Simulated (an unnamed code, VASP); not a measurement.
# Au (ladder Au chain) in two plane-wave programs, part 2 of 2

One calculation is typed for both programs; each brings its own data sets. How far apart do they land? Of the first pair: The structure shown is the start of the unnamed-code relaxation below; VASP solves that cell, so the two are compared at the walk's first step.

VASP 6.6.1 and the unnamed code.

So far: The structure; the unnamed code: relaxation, PBE; VASP: single point, PBE, start cell, pair 1.

**3. VASP: single point, PBE, start cell, pair 1 (continued)**

Level of this step: PBE, zero-moment start; plane waves and PAW (Au) (VASP).

Numbers of over 12 decimals in the logs are rounded to 6 here.

OUTCAR, selected parts (step 3):

```text
ion  position               nearest neighbor table
   1  0.374  0.500  0.000-   2 2.63   2 2.63
   2  0.626  0.500  0.500-   1 2.63   1 2.63

  LATTYP: Found a simple orthorhombic cell.
 ALAT       =     2.6615200000
 B/A-ratio  =     2.8179386215
 C/A-ratio  =     3.3815263458

 Subroutine GETGRP returns: Found  8 space group operations
 (whereof  4 operations were pure point group operations)

The static configuration has the point symmetry C_2v.
 The point group associated with its full space group is D_2h.

 Found     16 irreducible k-points:

   k-points           NKPTS =     16   k-points in BZ     NKDIM =     16   number of bands    NBANDS=     18

   dimension x,y,z NGX =    60 NGY =   50 NGZ =   18
   dimension x,y,z NGXF=   120 NGYF=  100 NGZF=   36

   ENCUT  =  400.0 eV  29.40 Ry    5.42 a.u.  14.68 12.23  4.34*2*pi/ulx,y,z

   NELECT =      22.0000    total number of electrons

 k-points in reciprocal lattice and weights: Automatic mesh
   0.00000000  0.00000000  0.00000000       0.032
   0.00000000  0.00000000  0.03225806       0.065
   0.00000000  0.00000000  0.06451613       0.065
   0.00000000  0.00000000  0.09677419       0.065
   0.00000000  0.00000000  0.12903226       0.065
   0.00000000  0.00000000  0.16129032       0.065
   0.00000000  0.00000000  0.19354839       0.065
   0.00000000  0.00000000  0.22580645       0.065
   0.00000000  0.00000000  0.25806452       0.065
[...]
0.00000000  0.00000000  0.45161290       0.065
   0.00000000  0.00000000  0.48387097       0.065

 average (electrostatic) potential at core
       1 -75.0948       2 -75.0948

 E-fermi :  -2.7700

 spin component 1
 k-point     1 :       0.0000    0.0000    0.0000
  band No.  band energies     occupation
    ...
      8      -4.6523      1.00000
      9      -4.2525      1.00000
     10      -3.8887      1.00000
     11      -3.3951      1.00000
     12      -3.2468      0.99993
     13      -0.2639      0.00000
     14      -0.1155      0.00000
     15       2.5413      0.00000
     16       2.5522      0.00000
     17       4.0810      0.00000
    ...

 k-point     2 :       0.0000    0.0000    0.0323
  band No.  band energies     occupation
    ...
      8      -4.6707      1.00000
      9      -4.2622      1.00000
     10      -3.9292      1.00000
     11      -3.4397      1.00000
     12      -3.2090      0.99985
     13      -0.2138      0.00000
     14      -0.0558      0.00000
     15       2.5729      0.00000
     16       2.5749      0.00000
     17       4.1108      0.00000
    ...

 k-point     3 :       0.0000    0.0000    0.0645
  band No.  band energies     occupation
    ...
      8      -4.7290      1.00000
      9      -4.2858      1.00000
     10      -4.0430      1.00000
     11      -3.5612      1.00000
     12      -3.1022      0.99870
     13      -0.0699      0.00000
     14       0.1123      0.00000
     15       2.6428      0.00000
     16       2.6661      0.00000
     17       4.1997      0.00000
    ...

 k-point     4 :       0.0000    0.0000    0.0968
  band No.  band energies     occupation
    ...
      8      -4.7811      1.00000
      9      -4.3117      1.00000
     10      -4.2111      1.00000
     11      -3.7300      1.00000
     12      -2.9414      0.96856
     13       0.1520      0.00000
     14       0.3635      0.00000
     15       2.7554      0.00000
     16       2.8162      0.00000
     17       4.3465      0.00000
    ...

 k-point     5 :       0.0000    0.0000    0.1290
  band No.  band energies     occupation
    ...
      7      -4.9790      1.00000
      8      -4.7430      1.00000
      9      -4.4109      1.00000
     10      -4.3329      1.00000
     11      -3.9136      1.00000
     12      -2.7412      0.36000
     13       0.4345      0.00000
     14       0.6730      0.00000
     15       2.9120      0.00000
     16       3.0169      0.00000
    ...

 k-point     6 :       0.0000    0.0000    0.1613
  band No.  band energies     occupation
    ...
      7      -5.1587      1.00000
      8      -4.7039      1.00000
      9      -4.6205      1.00000
     10      -4.3491      1.00000
     11      -4.0840      1.00000
     12      -2.5118      0.00569
     13       0.7637      0.00000
     14       1.0224      0.00000
     15       3.1118      0.00000
     16       3.2616      0.00000
    ...

  Total        2.5480341     -0.1633337      0.7769758      0.0000000      0.0000000      0.0000000
  in kB       22.7238704     -1.4566420      6.9292236      0.0000000      0.0000000      0.0000000
  external PRESSURE =       9.3988173 kB  Pullay stress =       0.0000000 kB

  energy-cutoff  :      400.00
  volume of cell :      179.65
      direct lattice vectors                 reciprocal lattice vectors
     9.000000000  0.000000000  0.000000000     0.111111111  0.000000000  0.000000000
     0.000000000  7.500000000  0.000000000     0.000000000  0.133333333  0.000000000
     0.000000000  0.000000000  2.661520000     0.000000000  0.000000000  0.375725150

 POSITION                                       TOTAL-FORCE (eV/Angst)
 -----------------------------------------------------------------------------------
      3.36304      3.75000      0.00000        -1.083795      0.000000      0.000000
      5.63696      3.75000      1.33076         1.083795      0.000000      0.000000
 -----------------------------------------------------------------------------------
    total drift:                                0.000000     -0.000000      0.000000

  FREE ENERGIE OF THE ION-ELECTRON SYSTEM (eV)
  ---------------------------------------------------
  free  energy   TOTEN  =        -4.5112906879 eV

  energy  without entropy=       -4.5029557143  energy(sigma->0) =       -4.50712320

 total charge
# of ion       s       p       d       tot
------------------------------------------
    1        0.623   0.201   8.822   9.647
    2        0.623   0.201   8.822   9.647
--------------------------------------------------
tot          1.246   0.403  17.645  19.294

 magnetization (x)
# of ion       s       p       d       tot
------------------------------------------
    1       -0.000   0.000  -0.000  -0.000
    2       -0.000   0.000  -0.000  -0.000
--------------------------------------------------
tot         -0.000   0.000  -0.000  -0.000

[... 6 further parts left out ...]
```

**4. Differences**

Known differences besides the potentials themselves: the data sets hold 38 valence electrons in the unnamed code (on its default PAW (the set named soft_2) files) and 22 in VASP; the cutoff is 420 eV in the unnamed code and 400 eV in VASP. Total energies have different zeros and are not compared.

Forces (eV/Å; atoms numbered as in POSCAR):

```
atom       unnamed x, y, z          VASP x, y, z
 Au1  -1.097, 0.000, 0.000  -1.084, 0.000, 0.000
 Au2   1.097, 0.000, 0.000   1.084, 0.000, 0.000
```

The forces differ by 7.4 meV/Å r.m.s., which is 1.2 % of the r.m.s. force of 0.626 eV/Å (both taken over all components). Moments aren't recorded for both runs of this pair, so they may hold unlike magnetic states.

**5. The unnamed code: relaxation, PBE**

This run makes the geometry at which the two programs are then compared. The cell compared in this pair holds 179.20 Å³, against 179.65 Å³ for the pair before.

The structure compared here is the end of the unnamed-code relaxation.

This is the run of step 2 again, met here at its other cell.

**6. VASP: single point, PBE, cell relaxed in part, pair 2**

The same cell, functional, mesh and smearing now go to VASP, with its own data sets.

The input, INCAR:

```
SYSTEM = Au
PREC = Accurate
ENCUT = 500
EDIFF = 1E-06
NELM = 200
ISMEAR = -1
SIGMA = 0.05
LREAL = .FALSE.
ALGO = Normal
GGA = PE
NBANDS = 18
ISPIN = 2
MAGMOM = -0 -0
LASPH = .TRUE.
LMAXMIX = 4
LORBIT = 11
LWAVE = .FALSE.
LCHARG = .FALSE.
ISIF = 2
GGA_COMPAT = .FALSE.
```

The input, POSCAR:

```
Au
1.0
    9.0000000000      0.0000000000      0.0000000000
    0.0000000000      7.5000000000      0.0000000000
    0.0000000000      0.0000000000      2.6547530409
Au
2
Direct
    0.3662906296      0.5000000000      0.0000000000
    0.6337093704      0.5000000000      0.5000000000
```

The input, KPOINTS:

```
Automatic mesh
0
Gamma
1 1 31
0 0 0
```

Potentials, in the order of the species: Au (PBE family, release 64).

Launch:

```bash
mpirun -np 1 vasp_std
```

The program printed:

```text
[... set-up lines as in an earlier step ...]
 entering main loop
       N       E                     dE             d eps       ncg     rms          rms(c)
DAV:   1     0.125307887908E+03    0.12531E+03   -0.79624E+03  1152   0.907E+02
DAV:   2     0.122455730359E+01   -0.12408E+03   -0.11459E+03  1464   0.171E+02
DAV:   3    -0.486281948595E+01   -0.60874E+01   -0.59903E+01  1272   0.417E+01
DAV:   4    -0.491266976452E+01   -0.49850E-01   -0.49811E-01  1310   0.413E+00
[...]
DAV:  14    -0.457549179199E+01   -0.10627E-05   -0.31973E-07   936   0.425E-03    0.125E-03
DAV:  15    -0.457549300337E+01   -0.12114E-05   -0.34870E-07   918   0.457E-03    0.446E-04
DAV:  16    -0.457549321297E+01   -0.20960E-06   -0.18086E-07   936   0.329E-03
   1 F= -.45754932E+01 E0= -.45724316E+01  d E =-.612321E-02  mag=    -0.0000
```

From OUTCAR (step 6):

```text
  Total        0.0671702     -0.1642785     -0.0538124      0.0000000      0.0000000      0.0000000
  in kB        0.6005643     -1.4688021     -0.4811328      0.0000000      0.0000000      0.0000000
  external PRESSURE =      -0.4497902 kB  Pullay stress =       0.0000000 kB

 POSITION                                       TOTAL-FORCE (eV/Angst)
 -----------------------------------------------------------------------------------
      3.29662      3.75000      0.00000         0.014701      0.000000      0.000000
      5.70338      3.75000      1.32738        -0.014701      0.000000      0.000000
 -----------------------------------------------------------------------------------
    total drift:                               -0.000000      0.000000      0.000000

  FREE ENERGIE OF THE ION-ELECTRON SYSTEM (eV)
  ---------------------------------------------------
  free  energy   TOTEN  =        -4.5754932130 eV

  energy  without entropy=       -4.5693700012  energy(sigma->0) =       -4.57243161

 magnetization (x)
# of ion       s       p       d       tot
------------------------------------------
    1       -0.000  -0.000  -0.000  -0.000
    2       -0.000  -0.000  -0.000  -0.000
--------------------------------------------------
tot         -0.000  -0.000  -0.000  -0.000

[... 1 part as in an earlier step ...]

[... 2 further parts left out ...]
[key lines of the parts left out:]
E-fermi :  -2.8585
```

**7. Comparison**

What differs besides the data sets and the points named for the pairs above, as far as they apply: the data sets hold 38 valence electrons in the unnamed code (on its default PAW (the set named soft_2) files) and 22 in VASP; the cutoff is 420 eV in the unnamed code and 500 eV in VASP; the unnamed code's pressure holds a Pulay correction, VASP's none. Total energies have different zeros and are not compared.

Compared:

```
      quantity  unnamed  VASP  difference
pressure (GPa)   -0.01  -0.04       +0.03
```

The largest component of a force difference here is 6 meV/Å.

**8. What came out**

- r.m.s. force difference (single point, PBE, start cell, pair 1): 1.2 % of the r.m.s. force
- difference in pressure (single point, PBE, cell relaxed in part, pair 2): 0.033 GPa

In words: The r.m.s. force difference is 1.2 % of the r.m.s. force (single point, PBE, start cell, pair 1), within the 3 % picked in this series as the mark of a large difference. The data sets hold unlike numbers of valence electrons (38 in the unnamed code and 22 in VASP), so part of the differences may come from the potentials. How closely two codes agree says nothing of how well the functional describes the real material.

[Lines on the potential files, build, host, timing and source positions are cut from VASP's logs without a mark.]

[Logs are printed without paths, hosts, clocks, repeated set-up lines and the standing remarks that a program may print on its own settings, such as how far it seeks lower states.]

[Hosts, paths, dates, database ids (printed as entryN), source tags and the programs' standing remarks are cut or masked in the printed files.]

[VASP runs that did not converge can be left out without a line of their own.]
